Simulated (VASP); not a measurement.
A convergence study with VASP on Gd (hcp): a few settings are varied, all else stays as given below, so the limit is that of these other settings. The cell's lengths are 1 % over those of the tabulated start and one atom is moved, so it is off equilibrium.

```xyz
2
Lattice="1.8332 -3.1751 0.0000 1.8332 3.1751 0.0000 0.0000 0.0000 5.8378" Properties=species:S:1:pos:R:3 pbc="T T T"
Gd     1.8332     1.0584     1.4594
Gd     1.8938    -1.0584     4.3783
```

Computed with PBE GGA, VASP's PBE PAW potentials (set 64) (plane waves; VASP 6.6.1). The last row used: 550 eV cut-off, 10×10×5 Γ-centred mesh, first-order Methfessel-Paxton smearing of 0.10 eV, potentials Gd_3.

The 4f electrons are frozen in the core of the lanthanide potential, so the 4f levels and their magnetism, which make real Gd a ferromagnetic metal, are missing.

| setting | E (eV/atom) | pressure (GPa) | largest force (eV/Å) | electronic steps |
|---|---|---|---|---|
| ALGO = Normal, EDIFF = 1E-2 | -4.5743 | -4.63 | 0.061 | 6 |
| ALGO = Normal, EDIFF = 1E-3 | -4.5782 | -1.03 | 0.060 | 8 |
| ALGO = Normal, EDIFF = 1E-4 | -4.5782 | -1.37 | 0.060 | 9 |
| ALGO = Normal, EDIFF = 1E-5 | -4.5782 | -1.24 | 0.060 | 10 |
| ALGO = Normal, EDIFF = 1E-6 | -4.5782 | -1.32 | 0.060 | 12 |
| ALGO = Normal, EDIFF = 1E-7 | -4.5782 | -1.32 | 0.060 | 13 |
| ALGO = Normal, EDIFF = 1E-8 | -4.5782 | -1.32 | 0.060 | 13 |
| ALGO = Normal, EDIFF = 1E-9 | -4.5782 | -1.32 | 0.060 | 13 |
| ALGO = Fast, EDIFF = 1E-2 | -4.5742 | -4.78 | 0.061 | 6 |
| ALGO = Fast, EDIFF = 1E-3 | -4.5782 | -1.05 | 0.060 | 8 |
| ALGO = Fast, EDIFF = 1E-4 | -4.5782 | -1.16 | 0.060 | 9 |
| ALGO = Fast, EDIFF = 1E-5 | -4.5782 | -1.30 | 0.060 | 11 |
| ALGO = Fast, EDIFF = 1E-6 | -4.5782 | -1.31 | 0.060 | 12 |
| ALGO = Fast, EDIFF = 1E-7 | -4.5782 | -1.31 | 0.060 | 15 |
| ALGO = Fast, EDIFF = 1E-8 | -4.5782 | -1.31 | 0.060 | 18 |
| ALGO = Fast, EDIFF = 1E-9 | -4.5782 | -1.31 | 0.060 | 19 |
| ALGO = All, EDIFF = 1E-2 | -4.5778 | -1.27 | 0.059 | 8 |
| ALGO = All, EDIFF = 1E-3 | -4.5781 | -1.26 | 0.061 | 9 |
| ALGO = All, EDIFF = 1E-4 | -4.5782 | -1.31 | 0.060 | 11 |
| ALGO = All, EDIFF = 1E-5 | -4.5782 | -1.32 | 0.060 | 12 |
| ALGO = All, EDIFF = 1E-6 | -4.5782 | -1.32 | 0.060 | 14 |
| ALGO = All, EDIFF = 1E-7 | -4.5782 | -1.31 | 0.060 | 16 |
| ALGO = All, EDIFF = 1E-8 | -4.5782 | -1.31 | 0.060 | 19 |
| ALGO = All, EDIFF = 1E-9 | -4.5782 | -1.31 | 0.060 | 21 |

Left out are rungs that failed or repeat a setting and relaxations that didn't move; long series are thinned to 24 rows.

The material is elemental Gd in the hcp structure. The cell was not relaxed at this level, it is distorted from the ideal structure.
